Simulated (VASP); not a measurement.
TaC (rock salt) is relaxed at rising pressure, each step from the one before. Symmetry mostly holds the structure type, and other phases were not tried. The mesh follows the cell, and a change of mesh leaves a small step in the series.

Consider the following.

TaC has the cubic space group Fm-3m (No. 225), the rock salt structure, Pearson symbol cF8. Conventional cell: a = 4.443 Å, b = 4.443 Å, c = 4.443 Å, α = 90.00°, β = 90.00°, γ = 90.00°. Ta on 4a sees 6 C at 2.222 Å and 12 Ta at 3.142 Å. C on 4b is surrounded by 6 Ta at 2.222 Å (octahedral). (Neighbours: up to the widest gap in distance over summed covalent radii, below 1.35, at either atom; cation-cation and far metal-metal contacts left out.)
(The calculation used a cell of 2 atoms; values per cell refer to that cell.)

Computed with PBEsol GGA, VASP's PBE PAW potentials (set 64) (plane waves; VASP). Settings: 620 eV cut-off, 14×14×14 Γ-centred mesh, first-order Methfessel-Paxton smearing of 0.10 eV, potentials Ta_pv C.

Unless said otherwise, spin-orbit coupling is left out, though it shifts the bands of the heavy elements here.

```
P (GPa)  V (Å³/atom)  H − H(0) (eV/atom)  space group  gap on the mesh (eV)    k-mesh
-------  -----------  ------------------  -----------  --------------------  --------
0              10.97               0.000        Fm-3m                  0.00  14×14×14
5                [?]                 [?]        Fm-3m                  0.00  14×14×14
10             10.67               0.675        Fm-3m                  0.00  14×14×14
20               [?]                 [?]        Fm-3m                  0.00  14×14×14
30             10.18               1.975        Fm-3m                  0.00  14×14×14
45              9.87               2.915        Fm-3m                  0.00  15×15×15
```

Problem. Fill in the missing entries.

Solution. 
- 20, V (Å³/atom): 10.41
- 20, H − H(0) (eV/atom): 1.333
- 5, V (Å³/atom): 10.81
- 5, H − H(0) (eV/atom): 0.340

Pressures at which the relaxation failed are left out.

The compound is TaC in the rock salt structure. The electron count is odd and the run is not spin-polarised, which forces a metal.
